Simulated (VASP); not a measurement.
# SnCH₄S: constrained RPA: how the levels kept from screening move one pair's Coulomb integrals

SnCH₄S, molecule in box, 7 atoms in the cell. PBE, constrained RPA for the effective Coulomb interaction; PAW potentials C_GW, Sn_d_GW, S_GW, H_GW (PBE set).

Room added around the molecule (Å): 8; Target states: HOMO and LUMO; Empty bands asked for: 388; Cutoff of the response function (eV): 80.

## Input

INCAR.step1:
```
ENCUT = 420 ; PREC = Accurate
ISMEAR = -1 ; SIGMA = 0.02
LASPH = True ; EDIFF = 1E-7
GGA = PE ; ALGO = Normal
NELM = 150 ; LWAVE = True
LCHARG = False
```

INCAR.step2, as INCAR.step1 but for:
```
- NELM = 150
+ NELM = 40
+ NELMIN = 12
+ NBANDS = 402
+ LOPTICS = True
```

INCAR.step3:
```
ENCUT = 420 ; PREC = Accurate
ISMEAR = -1 ; SIGMA = 0.02
LASPH = True ; GGA = PE
ALGO = CRPA ; NBANDS = 404
ENCUTGW = 80 ; PRECFOCK = Fast
LOCALIZED_BASIS = BLOCH ; LWAVE = False
LCHARG = False ; NTARGET_STATES = 14 15
```

INCAR.step4, as INCAR.step3 but for:
```
+ NCRPA_BANDS = 14 15
```

INCAR.step5 to INCAR.step6 change the same tag again: NCRPA_BANDS = 13 14 15 16, 12 13 14 15 16 17.

KPOINTS:
```
k-points
0
Gamma
  1 1 1
```

POSCAR:
```
SnH4CS
1.0
   11.0800000000      0.0000000000      0.0000000000
    0.0000000000     11.0100000000      0.0000000000
    0.0000000000      0.0000000000     10.5700000000
C Sn S H
1 1 1 4
Direct
    0.4322743600      0.5686012700      0.4349763400
    0.4880776200      0.5031425900      0.6216556300
    0.6388537900      0.3631880100      0.5398297100
    0.3992689500      0.4923978200      0.3783443700
    0.5098014500      0.6083106200      0.3861116400
    0.3611462100      0.6368119900      0.4421381300
    0.6212635400      0.3880835600      0.4167265800
```

Commands (each step's output is kept before the next begins):
```
cat potpaw_PBE.64/C_GW/POTCAR potpaw_PBE.64/Sn_d_GW/POTCAR potpaw_PBE.64/S_GW/POTCAR potpaw_PBE.64/H_GW/POTCAR > POTCAR
cp INCAR.step1 INCAR
mpirun -np 4 vasp_std > vasp.out
cp INCAR.step2 INCAR
mpirun -np 4 vasp_std > vasp.out
cp INCAR.step3 INCAR
mpirun -np 4 vasp_std > vasp.out
rm WFULL*.tmp
cp INCAR.step4 INCAR
mpirun -np 4 vasp_std > vasp.out
rm WFULL*.tmp
cp INCAR.step5 INCAR
mpirun -np 4 vasp_std > vasp.out
rm WFULL*.tmp
cp INCAR.step6 INCAR
mpirun -np 4 vasp_std > vasp.out
```

## Result

- Smallest screened Coulomb mean in the table (eV): 6.00
- Largest (eV): 6.26

The same integrals with different levels kept from screening:

| Transitions left out of the screening | Number of target states | Screened Coulomb mean (eV) | Screened exchange between states (eV) | Bare exchange between states (eV) |
|---|---|---|---|---|
| nothing | 2 | 6.00 | 0.23 | 0.58 |
| HOMO and LUMO (bands 14 to 15) | 2 | 6.01 | 0.35 | 0.58 |
| HOMO-1 to LUMO+1 (bands 13 to 16) | 2 | 6.13 | 0.35 | 0.58 |
| HOMO-2 to LUMO+2 (bands 12 to 17) | 2 | 6.26 | 0.35 | 0.58 |

Target levels:

| Band | Energy (eV) | Occupation |
|---|---|---|
| 14 | -5.16 | 1.00 |
| 15 | -2.66 | 0.00 |

VASP 6.6.1 took 301 s on 4 cores (Intel Xeon Platinum 8259CL @ 2.50GHz (Skylake/Cascade Lake)), a shared host.
